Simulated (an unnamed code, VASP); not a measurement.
# Cross-check of Al61GaO93 (amorphous Al2O3) between VASP and the unnamed code, part 2 of 2

Aim: how closely do two programs agree when they are given the same cell, functional and k mesh? Of the first pair: The structure shown is the start of the unnamed-code relaxation below; VASP solves that cell, so the two are compared at the walk's first step.

VASP 6.6.1 and the unnamed code.

So far. Step 3 (VASP: single point, RPBE, start cell, pair 1): The run ends at a pressure of 5.61 GPa, with forces up to 2.1 eV/Å.

**5. The unnamed code: relaxation, RPBE**

This run makes the geometry at which the two programs are then compared.

The structure compared here is the end of the unnamed-code relaxation.

This is the run of step 2 again, met here at its other cell.

**6. VASP: single point, RPBE, relaxed atoms in a fixed cell, pair 2**

The same cell, functional, mesh and smearing now go to VASP, with its own data sets.

Input file INCAR:

```
SYSTEM = Al61GaO93
PREC = Accurate
ENCUT = 520
EDIFF = 1E-06
NELM = 200
ISMEAR = -1
SIGMA = 0.025
LREAL = Auto
ALGO = Normal
GGA = RP
NBANDS = 485
ISPIN = 2
MAGMOM = 0 -0 0 0 -0 -0 0 0 0 0 0 0 0 0 -0 0 -0 0 0 0 0 -0 -0 0 -0 -0 -0 0 -0 -0 -0 -0 -0 -0 0 0 0 -0 0 -0 -0 0 -0 0 -0 0 -0 -0 0 -0 0 0 0 -0 0 -0 0 -0 -0 0 0 0 0 -0 -0 -0 0 0 -0 0 0 -0 -0 0 0 -0 0 -0 0 0 0 -0 -0 0 -0 -0 -0 0 0 0 -0 -0 -0 0 -0 0 0 -0 0 0 0 0 0 -0 0 -0 0 0 -0 -0 -0 -0 0 -0 -0 0 -0 0 0 0 0 -0 0 0 -0 -0 -0 0 0 -0 -0 -0 0 -0 0 -0 0 0 -0 -0 0 0 0 0 -0 -0 -0 0 -0 -0 -0 -0 -0 -0 0
LORBIT = 11
LWAVE = .FALSE.
LCHARG = .FALSE.
ISIF = 2
LASPH = .TRUE.
GGA_COMPAT = .FALSE.
```

Input file POSCAR:

```
Al61GaO93
1.0
   11.8191000000      0.0000000000      0.0000000000
    0.0000000000     11.8191000000      0.0000000000
    0.0000000000      0.0000000000     11.8191000000
Al Ga O
61 1 93
Direct
    0.6830700000      0.3126600000      0.4730800000
    0.2110800000      0.2602000000      0.5138300000
[... 2 atom lines left out ...]
    0.4396600000      0.6227100000      0.1910700000
[... 4 atom lines left out ...]
    0.8306400000      0.7650100000      0.8385200000
    0.8241100000      0.8155400000      0.0968800000
[... 3 atom lines left out ...]
    0.4365200000      0.5835400000      0.6913600000
    0.8011300000      0.3575400000      0.0456000000
[... 2 atom lines left out ...]
    0.9340500000      0.5874900000      0.9876200000
[... 1 atom line left out ...]
    0.6941600000      0.6752800000      0.6213300000
[... 2 atom lines left out ...]
    0.5344700000      0.4323000000      0.0146100000
[... 3 atom lines left out ...]
    0.5740700000      0.8255900000      0.0658100000
[... 4 atom lines left out ...]
    0.7088300000      0.5825400000      0.1499500000
[... 1 atom line left out ...]
    0.9183600000      0.5722800000      0.7142200000
    0.7381700000      0.4355000000      0.8156200000
[... 1 atom line left out ...]
    0.6656700000      0.9482900000      0.8507400000
[... 4 atom lines left out ...]
    0.4361500000      0.8037500000      0.8396600000
[... 2 atom lines left out ...]
    0.5507500000      0.3418600000      0.6775600000
[... 9 atom lines left out ...]
    0.3090700000      0.4950800000      0.9812500000
[... 5 atom lines left out ...]
    0.6088900000      0.6408300000      0.8898900000
[... 8 atom lines left out ...]
    0.7251800000      0.8141500000      0.5889300000
[... 4 atom lines left out ...]
    0.7502400000      0.3130300000      0.9082700000
[... 1 atom line left out ...]
    0.6424300000      0.6746300000      0.0384200000
[... 3 atom lines left out ...]
    0.8413600000      0.5079300000      0.0802900000
    0.5770200000      0.5616200000      0.2297800000
    0.2733500000      0.5026600000      0.8303500000
    0.7013000000      0.6993700000      0.7778300000
[... 1 atom line left out ...]
    0.8757800000      0.7285400000      0.9821800000
[... 1 atom line left out ...]
    0.4332100000      0.4318100000      0.6999800000
[... 1 atom line left out ...]
    0.8376300000      0.5441800000      0.8518400000
[... 4 atom lines left out ...]
    0.5620600000      0.8487700000      0.9080900000
    0.4616500000      0.6566100000      0.8260900000
[... 3 atom lines left out ...]
    0.3272100000      0.8627100000      0.9274900000
[... 1 atom line left out ...]
    0.5533000000      0.6159500000      0.5981600000
[... 5 atom lines left out ...]
    0.6555200000      0.4050200000      0.1056600000
    0.2284800000      0.6441100000      0.9797800000
[... 4 atom lines left out ...]
    0.4139900000      0.3548300000      0.9607300000
[... 2 atom lines left out ...]
    0.4150900000      0.8595200000      0.7082400000
    0.7023100000      0.8968800000      0.0900700000
    0.4329800000      0.5361000000      0.0612900000
[... 8 atom lines left out ...]
    0.4472300000      0.7569100000      0.1235700000
[... 2 atom lines left out ...]
    0.8040200000      0.9069600000      0.8520500000
[... 2 atom lines left out ...]
    0.6858600000      0.3981100000      0.6832400000
[... 6 atom lines left out ...]
    0.3161800000      0.6460100000      0.6350100000
[... 3 atom lines left out ...]
    0.6102400000      0.4831600000      0.8914700000
[... 2 atom lines left out ...]
    0.9412400000      0.7229200000      0.7496500000
[... 2 atom lines left out ...]
    0.8192200000      0.5873000000      0.5948800000
[... 1 atom line left out ...]
    0.7783100000      0.7129600000      0.2068000000
    0.9438700000      0.8900900000      0.1605400000
```

Input file KPOINTS:

```
Automatic mesh
0
Gamma
1 1 1
0 0 0
```

Potentials, in the order of the species: Al, Ga_d and O (PBE family, release 64).

On the command line:

```sh
> export OMP_NUM_THREADS=3
> mpirun -np 1 vasp_gam
```

The log of the run:

```text
[banner, memory and clock lines left out]
running    1 mpi-ranks, on    1 nodes
[...]
Offloading initialized ...    1 GPUs detected
[...]
[... a notice as in an earlier step ...]

 LDA part: xc-table for (Slater+PW92), standard interpolation
 POSCAR, INCAR and KPOINTS ok, starting setup
[...]
entering main loop
       N       E                     dE             d eps       ncg     rms          rms(c)
DAV:   1     0.785142833707E+04    0.78514E+04   -0.41985E+05  1940   0.159E+03
DAV:   2    -0.425732814191E+03   -0.82772E+04   -0.78892E+04  2516   0.404E+02
DAV:   3    -0.120961977502E+04   -0.78389E+03   -0.77501E+03  2288   0.140E+02
DAV:   4    -0.123699974345E+04   -0.27380E+02   -0.27241E+02  2416   0.285E+01
[...]
DAV:  17    -0.108181999702E+04   -0.26934E-05   -0.38719E-05  2472   0.175E-02    0.145E-02
DAV:  18    -0.108181999654E+04    0.48340E-06   -0.44618E-05  2264   0.142E-02    0.704E-03
DAV:  19    -0.108181999719E+04   -0.65212E-06   -0.68983E-06  2208   0.487E-03
   1 F= -.10818200E+04 E0= -.10818200E+04  d E =-.945102E-11  mag=     0.0000
```

From OUTCAR (step 6):

```text
 magnetization (x)
# of ion       s       p       d       tot
------------------------------------------
    1       -0.000   0.000   0.000   0.000
    2        0.000   0.000   0.000   0.000
    3       -0.000  -0.000   0.000  -0.000
    4        0.000   0.000   0.000   0.000
    5        0.000   0.000   0.000   0.000
    6        0.000   0.000   0.000   0.000
[...]
153        0.000  -0.000   0.000  -0.000
  154        0.000  -0.000   0.000  -0.000
  155        0.000  -0.000   0.000  -0.000
--------------------------------------------------
tot         -0.000  -0.000   0.000  -0.000
```

The run ends at a pressure of 5.31 GPa, with forces up to 0.045 eV/Å.

**7. Differences**

The two programs side by side:

```tsv
quantity	unnamed code	VASP	difference
gap on the k mesh (eV)	3.646	3.638	+0.008
```

The largest component of a force difference here is 39 meV/Å. A gap on the mesh is an upper bound, since the band edges may lie between its points.

**8. Results**

```
r.m.s. force difference (single point, RPBE, start cell, pair 1)                            : 11 meV/Å
difference in gap on the k mesh (single point, RPBE, relaxed atoms in a fixed cell, pair 2) : 0.0080 eV
r.m.s. force difference (single point, RPBE, relaxed atoms in a fixed cell, pair 2)         : 11 meV/Å
```

**Reading.** The r.m.s. force difference is 11 meV/Å (single point, RPBE, relaxed atoms in a fixed cell, pair 2), within the 12 meV/Å picked in this series as the mark of a large difference. Such differences can come from data sets, numerical settings and the points named under the comparisons, not from the functional's error against experiment.

[Lines on the potential files, build, host, timing and source positions are cut from VASP's logs without a mark.]

[Logs are printed without paths, hosts, clocks, repeated set-up lines and the standing remarks that a program may print on its own settings, such as how far it seeks lower states.]

[Hosts, paths, dates, database ids (printed as entryN), source tags and the programs' standing remarks are cut or masked in the printed files.]

[VASP runs that did not converge can be left out without a line of their own.]
